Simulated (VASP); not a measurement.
Consider the following.

```yaml
crystal:
  lattice:
    - [3.32883, 0.00000, 0.00000]
    - [-1.66441, 2.88285, 0.00000]
    - [0.00000, 0.00000, 22.02771]
  atoms:
    - { symbol: Ta, position: [0.00000, 0.00000, 0.50000] }
    - { symbol: S, position: [0.33333, 0.66667, 0.56964] }
    - { symbol: S, position: [0.66667, 0.33333, 0.43036] }
```

Method: PBEsol GGA, VASP's PBE PAW potentials (set 64) (plane waves; VASP). Numerical set-up: 400 eV cut-off, 12×12×1 Γ-centred mesh, tetrahedra with Blöchl corrections, potentials Ta_pv S.

The cell holds a wide vacuum, so values per volume refer to the whole cell. The cores are frozen, which limits the accuracy of field gradients.

Problem. Give the principal components of the electric field gradient (V/Å²) and the asymmetry η at each nucleus.

Solution. 
| atom | Vxx | Vyy | Vzz | η |
|---|---|---|---|---|
| Ta1 | 68.8 | 68.8 | -137.6 | 0.00 |
| S2 | 7.7 | 7.7 | -15.3 | 0.00 |
| S3 | 7.7 | 7.7 | -15.3 | 0.00 |

The cell is an undistorted 1T sheet of TaS₂ with vacuum, built from a generated structure and run without spin polarization. Real 1T-TaS₂ has a charge-density wave even at room temperature, which makes the Ta sites inequivalent; this small cell can't show it.
